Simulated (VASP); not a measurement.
Consider the following.

```
CELL_PARAMETERS angstrom
      9.31125     0.00000     0.00000
      0.00000     9.31125     0.00000
      0.00000     0.00000     8.90603
ATOMIC_POSITIONS crystal
  Ti 0.00000 0.00000 0.00000
  Ti 0.25000 0.25000 0.16667
  Ti 0.00000 0.00000 0.33333
  Ti 0.25000 0.25000 0.50000
  Ti 0.00000 0.00000 0.66667
  Ti 0.25000 0.25000 0.83333
  Ti 0.00000 0.50000 0.00000
  Ti 0.25000 0.75000 0.16667
  Ti 0.00000 0.50000 0.33333
  Ti 0.24583 0.74601 0.49820
  Ti 0.00000 0.50000 0.66667
  Ti 0.25000 0.75000 0.83333
  Ti 0.50000 0.00000 0.00000
  Ti 0.75000 0.25000 0.16667
  Ti 0.50000 0.00000 0.33333
  Ti 0.75000 0.25000 0.50000
  Ti 0.50000 0.00000 0.66667
  Ti 0.75000 0.25000 0.83333
  Ti 0.50000 0.50000 0.00000
  Ti 0.75000 0.75000 0.16667
  Ti 0.50511 0.49974 0.33510
  Ti 0.75000 0.75000 0.50000
  Ti 0.50309 0.50208 0.66242
  Ti 0.75000 0.75000 0.83333
  O  0.15250 0.15250 0.00000
  O  0.40250 0.09750 0.16667
  O  0.09750 0.40250 0.16667
  O  0.34750 0.34750 0.00000
  O  0.15250 0.15250 0.33333
  O  0.40250 0.09750 0.50000
  O  0.09750 0.40250 0.50000
  O  0.34901 0.34242 0.33091
  O  0.15250 0.15250 0.66667
  O  0.40250 0.09750 0.83333
  O  0.09750 0.40250 0.83333
  O  0.34218 0.35079 0.66671
  O  0.15250 0.65250 0.00000
  O  0.40503 0.60250 0.16702
  O  0.09750 0.90250 0.16667
  O  0.34750 0.84750 0.00000
  O  0.14846 0.65471 0.33430
  O  0.09750 0.90250 0.50000
  O  0.34414 0.84997 0.33857
  O  0.15413 0.65246 0.66214
  O  0.39721 0.59783 0.83338
  O  0.09750 0.90250 0.83333
  O  0.34754 0.84489 0.66570
  O  0.65250 0.15250 0.00000
  O  0.90250 0.09750 0.16667
  O  0.59750 0.40250 0.16667
  O  0.84750 0.34750 0.00000
  O  0.65250 0.15250 0.33333
  O  0.90250 0.09750 0.50000
  O  0.60263 0.40162 0.50444
  O  0.84750 0.34750 0.33333
  O  0.65250 0.15250 0.66667
  O  0.90250 0.09750 0.83333
  O  0.59750 0.40250 0.83333
  O  0.84750 0.34750 0.66667
  O  0.65250 0.65250 0.00000
  O  0.90250 0.59750 0.16667
  O  0.59750 0.90250 0.16667
  O  0.84750 0.84750 0.00000
  O  0.65219 0.65317 0.32861
  O  0.90250 0.59750 0.50000
  O  0.59750 0.90250 0.50000
  O  0.84750 0.84750 0.33333
  O  0.64933 0.65151 0.66959
  O  0.90250 0.59750 0.83333
  O  0.59750 0.90250 0.83333
  O  0.84750 0.84750 0.66667
  F  0.40021 0.59788 0.50348
```
Cell charge +1.

Calculation: PBE GGA, VASP's PBE PAW potentials (set 64) (plane waves; VASP). Numerical set-up: PREC = Normal, LREAL = Auto, ISYM = 0, NELECT = 384.0, EDIFF = 1E-5, 400 eV cut-off, 1×1×1 Γ-centred mesh, Gaussian smearing of 0.050 eV, potentials Ti O F.

At this cut-off the stress carries a Pulay error, which pulls relaxed volumes low. The cell is charged, with a uniform compensating background. The supercell is sampled at Γ alone, which is coarse: total energies, pressure and levels can be off, energies of defects by several tenths of an eV.

Question: The ions are relaxed. Give the cell that the relaxation ends in.

Answer: 
```
CELL_PARAMETERS angstrom
      9.31125     0.00000     0.00000
      0.00000     9.31125     0.00000
      0.00000     0.00000     8.90603
ATOMIC_POSITIONS crystal
  Ti 0.01261 0.99886 0.99878
  Ti 0.25754 0.25046 0.16101
  Ti 0.00153 0.01205 0.32969
  Ti 0.25804 0.25303 0.49490
  Ti 0.00233 0.01227 0.66739
  Ti 0.25883 0.25119 0.82893
  Ti 0.99891 0.49367 0.99163
  Ti 0.24639 0.74573 0.16159
  Ti 0.99756 0.49286 0.32552
  Ti 0.23254 0.75961 0.49428
  Ti 0.99623 0.49298 0.65875
  Ti 0.24754 0.74603 0.82536
  Ti 0.49754 0.99211 0.99223
  Ti 0.74992 0.24365 0.15784
  Ti 0.49682 0.99232 0.32545
  Ti 0.74496 0.24581 0.49187
  Ti 0.49747 0.99418 0.65840
  Ti 0.75141 0.24188 0.82690
  Ti 0.50020 0.51457 0.00053
  Ti 0.75881 0.75117 0.16231
  Ti 0.51368 0.49723 0.32512
  Ti 0.75642 0.75075 0.49494
  Ti 0.51552 0.49597 0.67645
  Ti 0.75800 0.75160 0.82759
  O  0.15150 0.15285 0.00304
  O  0.40029 0.09830 0.17018
  O  0.09693 0.40176 0.16836
  O  0.34781 0.34886 0.00185
  O  0.15067 0.15384 0.33741
  O  0.40063 0.09929 0.50338
  O  0.09648 0.40198 0.50170
  O  0.34775 0.35063 0.33522
  O  0.15108 0.15337 0.67029
  O  0.40089 0.09850 0.83602
  O  0.09739 0.40222 0.83477
  O  0.34702 0.35113 0.66793
  O  0.15182 0.65132 0.00232
  O  0.40221 0.59753 0.17194
  O  0.09653 0.90267 0.17142
  O  0.34657 0.84672 0.00375
  O  0.15125 0.65163 0.33598
  O  0.09337 0.90444 0.50256
  O  0.34614 0.84671 0.33814
  O  0.15197 0.65142 0.66763
  O  0.40226 0.59759 0.83378
  O  0.09726 0.90198 0.83366
  O  0.34649 0.84650 0.66836
  O  0.65029 0.15215 0.00154
  O  0.90145 0.09815 0.16720
  O  0.59829 0.40277 0.16690
  O  0.84657 0.34755 0.00269
  O  0.64976 0.15241 0.33435
  O  0.89971 0.09875 0.50262
  O  0.59403 0.40342 0.50257
  O  0.84533 0.34808 0.33721
  O  0.65043 0.15220 0.66911
  O  0.90197 0.09685 0.83769
  O  0.59789 0.40294 0.83852
  O  0.84568 0.34789 0.67031
  O  0.65116 0.65310 0.00376
  O  0.90125 0.59871 0.17003
  O  0.59658 0.90200 0.16804
  O  0.84764 0.84873 0.00155
  O  0.64996 0.65209 0.33790
  O  0.90105 0.59899 0.50321
  O  0.59700 0.90307 0.50143
  O  0.84623 0.84932 0.33485
  O  0.64968 0.65265 0.66937
  O  0.90147 0.59883 0.83627
  O  0.59670 0.90189 0.83480
  O  0.84671 0.84894 0.66825
  F  0.39912 0.59989 0.50325
```
Cell charge +1.

Question: How much energy does the relaxation gain?

Answer: The energy (σ→0) changes by -19.4 meV/atom, in 45 ionic steps. Much of this is the release of the displacements that the atoms around the fluorine start with, so it isn't the relaxation energy from ideal rutile sites. The first 25 steps:

| step | E(σ→0) (eV) | max force (eV/Å) | pressure (GPa) | volume (Å³) |
|---|---|---|---|---|
| 1 | -633.4113 | 4.970 | -6.61 | 772.15 |
| 2 | -633.1048 | 7.022 | -5.27 | 772.15 |
| 3 | -634.3818 | 0.954 | -6.51 | 772.15 |
| 4 | -634.5908 | 0.446 | -6.52 | 772.15 |
| 5 | -634.5921 | 0.478 | -6.51 | 772.15 |
| 6 | -634.6387 | 0.453 | -6.45 | 772.15 |
| 7 | -634.6427 | 0.398 | -6.47 | 772.15 |
| 8 | -634.6685 | 0.273 | -6.45 | 772.15 |
| 9 | -634.6709 | 0.226 | -6.43 | 772.15 |
| 10 | -634.6809 | 0.174 | -6.44 | 772.15 |
| 11 | -634.6809 | 0.186 | -6.44 | 772.15 |
| 12 | -634.6885 | 0.094 | -6.45 | 772.15 |
| 13 | -634.6896 | 0.111 | -6.46 | 772.15 |
| 14 | -634.6953 | 0.128 | -6.47 | 772.15 |
| 15 | -634.6955 | 0.144 | -6.48 | 772.15 |
| 16 | -634.7017 | 0.107 | -6.42 | 772.15 |
| 17 | -634.7033 | 0.184 | -6.37 | 772.15 |
| 18 | -634.7074 | 0.139 | -6.34 | 772.15 |
| 19 | -634.7154 | 0.148 | -6.20 | 772.15 |
| 20 | -634.7047 | 0.376 | -5.85 | 772.15 |
| 21 | -634.7164 | 0.169 | -6.14 | 772.15 |
| 22 | -634.7236 | 0.149 | -6.07 | 772.15 |
| 23 | -634.7289 | 0.142 | -5.92 | 772.15 |
| 24 | -634.7376 | 0.108 | -5.84 | 772.15 |
| 25 | -634.7408 | 0.114 | -5.78 | 772.15 |

The cell is a supercell with a defect, built from TiO2 (rutile): F_O, charge +1. Its lattice is held fixed. Titanium ions far from the fluorine leave their rutile sites too. This distortion of the whole host may come from the Γ-only sampling and the fixed lattice, and shouldn't be read as the defect's own effect. The run is not spin-polarised, so no state with unpaired spins was tried.
